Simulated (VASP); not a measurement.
# LaBi (zincblende type) (F-43m) in VASP: notebook

LaBi (zincblende type) is run at these levels: PBEsol; tasks: single point.

Everything below comes from runs of VASP 6.6.1. Logs are shortened: lines on timing, memory, paths and dates and some standing lists are left out, and cuts for length are marked.

### 1 The cell of the first run

Symmetry: F-43m, No. 216, cubic system. The conventional cell has a = 6.417 Å, b = 6.417 Å, c = 6.417 Å, α = 90.00°, β = 90.00°, γ = 90.00°. La (site symmetry -43m) has 4 Bi at 2.78 Å within 3.7 Å. Within 3.7 Å of Bi (site symmetry -43m) lie 4 La at 2.78 Å.

### 2 Single point, PBEsol (33.03 Å³/atom)

INCAR

```
SYSTEM = LaBi
PREC     = Accurate       ! precision mode
ENCUT    = 500            ! plane-wave cutoff, eV
EDIFF    = 1E-6           ! SCF threshold, eV
ISMEAR   = -1             ! smearing method
SIGMA    = 0.1            ! smearing width, eV
LREAL    = .FALSE.        ! projectors in reciprocal space
LASPH    = .TRUE.         ! aspherical terms in the spheres
NELM     = 200            ! most SCF steps
ALGO     = Normal         ! electronic algorithm
ISIF     = 2              ! what is computed and relaxed
LWAVE    = .FALSE.        ! write WAVECAR
LCHARG   = .TRUE.         ! write CHGCAR
GGA      = PS             ! functional
LELF     = .TRUE.         ! ELF
LVHAR    = .TRUE.       
NBANDS   = 20             ! bands
GGA_COMPAT= .FALSE.      
LMAXMIX  = 6              ! l up to which the mixer works
```

KPOINTS

```
regular mesh
0
G
  11 11 11
  0 0 0
```

POSCAR

```
LaBi
1.0
    0.0000000000      3.2083783799      3.2083783799
    3.2083783799      0.0000000000      3.2083783799
    3.2083783799      3.2083783799      0.0000000000
La Bi
1 1
Direct
    0.0000000000      0.0000000000      0.0000000000
    0.2500000000      0.2500000000      0.2500000000
```

Potentials or basis: VASP PAW PBE potentials, release 64 (La, Bi_d).

Started as:

```console
> cat potpaw_PBE.64/La/POTCAR potpaw_PBE.64/Bi_d/POTCAR > POTCAR
> mpirun -np 1 vasp_std > vasp.out
```

OUTCAR:

```text
SYSTEM = LaBi
   PREC = Accurate
   ENCUT = 500
   EDIFF = 1E-6
   ISMEAR = -1
   LREAL = .FALSE.
   LASPH = .TRUE.
   NELM = 200
   ISIF = 2
   GGA = PS

 ion  position               nearest neighbor table
   1  0.000  0.000  0.000-   2 2.78   2 2.78   2 2.78   2 2.78
   2  0.250  0.250  0.250-   1 2.78   1 2.78   1 2.78   1 2.78

  LATTYP: Found a face centered cubic cell.
 ALAT       =     6.4167567598

  Lattice vectors:

 A1 = (   0.0000000000,   3.2083783799,   3.2083783799)
 A2 = (   3.2083783799,   0.0000000000,   3.2083783799)
 A3 = (   3.2083783799,   3.2083783799,   0.0000000000)

Analysis of symmetry for initial positions (statically):
=====================================================================
 Subroutine PRICEL returns:
 Original cell was already a primitive cell.

 Routine SETGRP: Setting up the symmetry group for a
 face centered cubic supercell.

 Subroutine GETGRP returns: Found 24 space group operations
 (whereof 24 operations were pure point group operations)
 out of a pool of 48 trial point group operations.

The static configuration has the point symmetry T_d .

Analysis of symmetry for dynamics (positions and initial velocities):
=====================================================================
 Subroutine PRICEL returns:
 Original cell was already a primitive cell.

 Routine SETGRP: Setting up the symmetry group for a
 face centered cubic supercell.

 Subroutine GETGRP returns: Found 24 space group operations
 (whereof 24 operations were pure point group operations)
 out of a pool of 48 trial point group operations.

The dynamic configuration has the point symmetry T_d .

 Subroutine INISYM returns: Found 24 space group operations
 (whereof 24 operations are pure point group operations),
 and found     1 'primitive' translations

----------------------------------------------------------------------------------------

                                     Primitive cell

  volume of cell :      66.0521

  direct lattice vectors                    reciprocal lattice vectors
     0.000000000  3.208378380  3.208378380    -0.155841968  0.155841968  0.155841968
     3.208378380  0.000000000  3.208378380     0.155841968 -0.155841968  0.155841968
     3.208378380  3.208378380  0.000000000     0.155841968  0.155841968 -0.155841968

  length of vectors
     4.537332218  4.537332218  4.537332218     0.269926206  0.269926206  0.269926206

  position of ions in fractional coordinates (direct lattice)
     0.000000000  0.000000000  0.000000000
     0.250000000  0.250000000  0.250000000

  ion indices of the primitive-cell ions
   primitive index   ion index
                 1           1
                 2           2

----------------------------------------------------------------------------------------

 KPOINTS: regular mesh

Automatic generation of k-mesh.
 Grid dimensions read from file:
 generate k-points for:   11   11   11

 Generating k-lattice:

  Cartesian coordinates                     Fractional coordinates (reciprocal lattice)
    -0.014167452  0.014167452  0.014167452     0.090909091  0.000000000  0.000000000
     0.014167452 -0.014167452  0.014167452     0.000000000  0.090909091  0.000000000
     0.014167452  0.014167452 -0.014167452     0.000000000  0.000000000  0.090909091

  Length of vectors
     0.024538746  0.024538746  0.024538746

  Shift w.r.t. Gamma in fractional coordinates (k-lattice)
     0.000000000  0.000000000  0.000000000

 Subroutine IBZKPT returns following result:
 ===========================================

 Found     56 irreducible k-points:

 Following reciprocal coordinates:
            Coordinates               Weight
  0.000000  0.000000  0.000000      1.000000
  0.090909  0.000000  0.000000      8.000000
  0.181818  0.000000  0.000000      8.000000
  0.272727  0.000000  0.000000      8.000000
  0.363636  0.000000  0.000000      8.000000
  0.454545  0.000000  0.000000      8.000000
[... 16 lines left out ...]
 -0.272727  0.181818  0.000000     24.000000
 -0.181818  0.181818  0.000000     12.000000
 [... further k-points ...]
   k-points           NKPTS =     56   k-points in BZ     NKDIM =     56   number of bands    NBANDS=     20
   number of dos      NEDOS =    301   number of ions     NIONS =      2
   total plane-waves  NPLWV =  46656
   dimension x,y,z NGX =    36 NGY =   36 NGZ =   36
   dimension x,y,z NGXF=    72 NGYF=   72 NGZF=   72
   ions per type =               1   1
   NGX,Y,Z   is equivalent  to a cutoff of  13.19, 13.19, 13.19 a.u.
   NGXF,Y,Z  is equivalent  to a cutoff of  26.38, 26.38, 26.38 a.u.
 SYSTEM =  LaBi
   PREC   = accura    normal or accurate (medium, high low for compatibility)
   ISTART =      0    job   : 0-new  1-cont  2-samecut
   ICHARG =      2    charge: 1-file 2-atom 10-const
   ISPIN  =      1    spin polarized calculation?
   LNONCOLLINEAR =      F non collinear calculations
   LSORBIT =      F    spin-orbit coupling
   LASPH  =      T    aspherical Exc in radial PAW
   ENCUT  =  500.0 eV  36.75 Ry    6.06 a.u.   8.27  8.27  8.27*2*pi/ulx,y,z
   NELM   =    200;   NELMIN=  2; NELMDL= -5     # of ELM steps
   EDIFF  = 0.1E-05   stopping-criterion for ELM
   LREAL  =      F    real-space projection
   EDIFFG = 0.1E-04   stopping-criterion for IOM
   NSW    =      0    number of steps for IOM
   IBRION =     -1    ionic relax: 0-MD 1-quasi-New 2-CG
   NFREE  =      0    steps in history (QN), initial steepest desc. (CG)
   ISIF   =      2    stress and relaxation
   ISYM   =      2    0-nonsym 1-usesym 2-fastsym
   POTIM  = 0.5000    time-step for ionic-motion
   TEBEG  =    0.0;   TEEND  =   0.0 temperature during run
   PSTRESS=    0.0 pullay stress
   NELECT =      26.0000    total number of electrons
   NUPDOWN=      -1.0000    fix difference up-down
   EMIN   =  10.00;   EMAX   =-10.00  energy-range for DOS
   EFERMI =   0.00;   METHOD = LEGACY
   ISMEAR =    -1;   SIGMA  =   0.10  broadening in eV -4-tet -1-fermi 0-gaus
   EFERMI_NEDOS =   21; number of points for ismear=-14 and -15
   IALGO  =     38    algorithm
   IMIX   =      4    mixing-type and parameters
     AMIX     =   0.40;   BMIX     =  1.00
     AMIX_MAG =   1.60;   BMIX_MAG =  1.00
  volume/ion in A,a.u.               =      33.03       222.87
  Fermi-wavevector in a.u.,A,eV,Ry     =   1.199786  2.267266 19.585394  1.439486
  Thomas-Fermi vector in A             =   2.335639
   LORBIT       =      0    0 simple, 1 ext, 2 COOP (PROOUT), +10 PAW based schemes
   GGA     = PS    functional components
   LHFCALC =     F    Hartree Fock is set to
   AEXX    =    0.0000 exact exchange contribution
   IVDW    =     0    specifies the selected vdW correction
   LEPSILON=     F    determine dielectric tensor
   LRPA    =     F    only Hartree local field effects (RPA)
 non-spin polarized calculation
  energy-cutoff  :      500.00
  volume of cell :       66.05
 maximum number of plane-waves:      1696
 NGX is ok and might be reduce to    36
   NGX = 17   NGY = 17   NGZ = 17

 number of electron      26.0000004 magnetization

 Free energy of the ion-electron system (eV)
  ---------------------------------------------------
  ext. energy  EPLUGINS =         0.00000000
  ---------------------------------------------------
  free energy    TOTEN  =        -8.61514802 eV

  energy without entropy =       -8.60649312  energy(sigma->0) =       -8.61082057

 E-fermi :   7.5950     XC(G=0):  -9.7683

 val. band max:        7.3088430501   @ k =  -0.2727   0.4545   0.1818
 cond. band min:       7.8802913184   @ k =  -0.2727   0.4545   0.1818
 fundamental gap:      0.5714482684
 Fermi energy:         7.5949948688

 k-point     1 :       0.0000    0.0000    0.0000
  band No.  band energies     occupation
      1     -24.8328      2.00000
      2     -14.7466      2.00000
      3     -14.7466      2.00000
      4     -14.7466      2.00000
      5     -14.5391      2.00000
      6     -14.5391      2.00000
[... 12 lines left out ...]
     19      10.0098      0.00000
     20      10.3221      0.00000

 k-point     2 :       0.0909    0.0000    0.0000
  band No.  band energies     occupation
      1     -24.8306      2.00000
      2     -14.7438      2.00000
      3     -14.7438      2.00000
      4     -14.7342      2.00000
      5     -14.5392      2.00000
      6     -14.5392      2.00000
[... 12 lines left out ...]
     19      10.1254      0.00000
     20      10.3248      0.00000

 k-point     3 :       0.1818    0.0000    0.0000
  band No.  band energies     occupation
      1     -24.8248      2.00000
      2     -14.7366      2.00000
      3     -14.7366      2.00000
      4     -14.7000      2.00000
      5     -14.5393      2.00000
      6     -14.5393      2.00000
[... 12 lines left out ...]
     19      10.2177      0.00000
     20      10.3274      0.00000

 k-point     4 :       0.2727    0.0000    0.0000
  band No.  band energies     occupation
      1     -24.8173      2.00000
      2     -14.7273      2.00000
      3     -14.7273      2.00000
      4     -14.6527      2.00000
      5     -14.5393      2.00000
      6     -14.5393      2.00000
[... 12 lines left out ...]
     19      10.2398      0.00000
     20      10.3308      0.00000

 k-point     5 :       0.3636    0.0000    0.0000
  band No.  band energies     occupation
      1     -24.8103      2.00000
      2     -14.7189      2.00000
      3     -14.7189      2.00000
      4     -14.6064      2.00000
      5     -14.5390      2.00000
      6     -14.5390      2.00000
[... 12 lines left out ...]
     19      10.2362      0.00000
     20      10.3347      0.00000

 k-point     6 :       0.4545    0.0000    0.0000
  band No.  band energies     occupation
      1     -24.8062      2.00000
      2     -14.7141      2.00000
      3     -14.7141      2.00000
      4     -14.5776      2.00000
      5     -14.5387      2.00000
      6     -14.5387      2.00000
[... 12 lines left out ...]
     19      10.2213      0.00000
     20      10.3370      0.00000

 k-point     7 :       0.0909    0.0909    0.0000
  band No.  band energies     occupation
      1     -24.8299      2.00000
      2     -14.7412      2.00000
      3     -14.7412      2.00000
      4     -14.7336      2.00000
      5     -14.5401      2.00000
      6     -14.5383      2.00000
[... 12 lines left out ...]
     19      10.1891      0.00000
     20      10.3319      0.00000
[... 277 lines left out ...]
 k-point    20 :       0.4545    0.1818    0.0000
  band No.  band energies     occupation
      1     -24.8046      2.00000
      2     -14.7044      2.00000
      3     -14.7030      2.00000
      4     -14.5845      2.00000
      5     -14.5438      2.00000
      6     -14.5357      2.00000
[... 12 lines left out ...]
     19      10.2836      0.00000
     20      10.3384      0.00000

 k-point    21 :      -0.4545    0.1818    0.0000
  band No.  band energies     occupation
      1     -24.8023      2.00000
      2     -14.7028      2.00000
      3     -14.7003      2.00000
      4     -14.5661      2.00000
      5     -14.5423      2.00000
      6     -14.5374      2.00000
[... 12 lines left out ...]
     19      10.2659      0.00000
     20      10.3328      0.00000

 k-point    22 :      -0.3636    0.1818    0.0000
  band No.  band energies     occupation
      1     -24.8037      2.00000
      2     -14.7077      2.00000
      3     -14.7003      2.00000
      4     -14.5742      2.00000
      5     -14.5401      2.00000
      6     -14.5395      2.00000
[... 12 lines left out ...]
     19      10.2522      0.00000
     20      10.3303      0.00000

 k-point    23 :      -0.2727    0.1818    0.0000
  band No.  band energies     occupation
      1     -24.8083      2.00000
      2     -14.7163      2.00000
      3     -14.7051      2.00000
      4     -14.6046      2.00000
      5     -14.5410      2.00000
      6     -14.5383      2.00000
[... 12 lines left out ...]
     19      10.2682      0.00000
     20      10.3319      0.00000

 k-point    24 :      -0.1818    0.1818    0.0000
  band No.  band energies     occupation
      1     -24.8147      2.00000
      2     -14.7261      2.00000
      3     -14.7144      2.00000
      4     -14.6443      2.00000
      5     -14.5414      2.00000
      6     -14.5377      2.00000
[... 12 lines left out ...]
     19      10.2687      0.00000
     20      10.3373      0.00000

 [... further k-points ...]

------------------------ aborting loop because EDIFF is reached ----------------------------------------

  FORCE on cell =-STRESS in cart. coord.  units (eV):
  Direction    XX          YY          ZZ          XY          YZ          ZX
  --------------------------------------------------------------------------------------
  -------------------------------------------------------------------------------------
  Total       11.2027284     11.2027284     11.2027284      0.0000000     -0.0000000      0.0000000
  in kB      271.7362951    271.7362951    271.7362951      0.0000000     -0.0000000      0.0000000
  external PRESSURE =     271.7362951 kB  Pullay stress =       0.0000000 kB

 VOLUME and BASIS-vectors are now :
 -----------------------------------------------------------------------------
  energy-cutoff  :      500.00
  volume of cell :       66.05
      direct lattice vectors                 reciprocal lattice vectors
     0.000000000  3.208378380  3.208378380    -0.155841968  0.155841968  0.155841968
     3.208378380  0.000000000  3.208378380     0.155841968 -0.155841968  0.155841968
     3.208378380  3.208378380  0.000000000     0.155841968  0.155841968 -0.155841968

 POSITION                                       TOTAL-FORCE (eV/Angst)
 -----------------------------------------------------------------------------------
      0.00000      0.00000      0.00000        -0.000000     -0.000000     -0.000000
      1.60419      1.60419      1.60419         0.000000      0.000000      0.000000
 -----------------------------------------------------------------------------------
    total drift:                               -0.000000     -0.000000     -0.000000

  FREE ENERGIE OF THE ION-ELECTRON SYSTEM (eV)
  ---------------------------------------------------
  free  energy   TOTEN  =        -8.6151480197 eV

  energy  without entropy=       -8.6064931180  energy(sigma->0) =       -8.61082057
```

Run time: 68 s. Hardware: 1 thread of Intel Xeon 8481C, shared host; peak memory 0.26 GiB.

Results:

```
Free energy            : -8.6151 eV
Pressure               : 27.2 GPa
Band gap on the k mesh : 0.57 eV
```

Caveat: the cell stands under pressure; the PAW data sets were made with another functional, which shifts forces and pressure a little; spin-orbit coupling is left out, which moves the levels of the heavy elements; an odd mesh through Γ misses points on the zone boundary, where band edges can lie.

(Part 1 of 2 ends here.)

The gap in the log of VASP goes by the Fermi energy; the results here count the filled bands.